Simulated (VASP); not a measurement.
Data:

```
Mg2Sn
1.0
    0.00000     3.33653     3.33653
    3.33653     0.00000     3.33653
    3.33653     3.33653     0.00000
Mg Sn
2 1
Direct
  0.25000   0.25000   0.25000
  0.75000   0.75000   0.75000
  0.00000   0.00000   0.00000
```

All values below come from PBEsol GGA, VASP's PBE PAW potentials (set 64) (plane waves; VASP). Numerical set-up: 520 eV cut-off, 9×9×9 Γ-centred mesh, first-order Methfessel-Paxton smearing of 0.10 eV, potentials Mg Sn_d.

Problem. Give the stress tensor in GPa (positive for a compressed cell).

Solution. 
```
1.41  0.00  0.00
0.00  1.41  0.00
0.00  0.00  1.41
```
The pressure is its mean diagonal, 1.41 GPa.

The compound is Mg2Sn in the antifluorite structure. This cell is one point of a volume scan, at 0.97 of the reference volume.
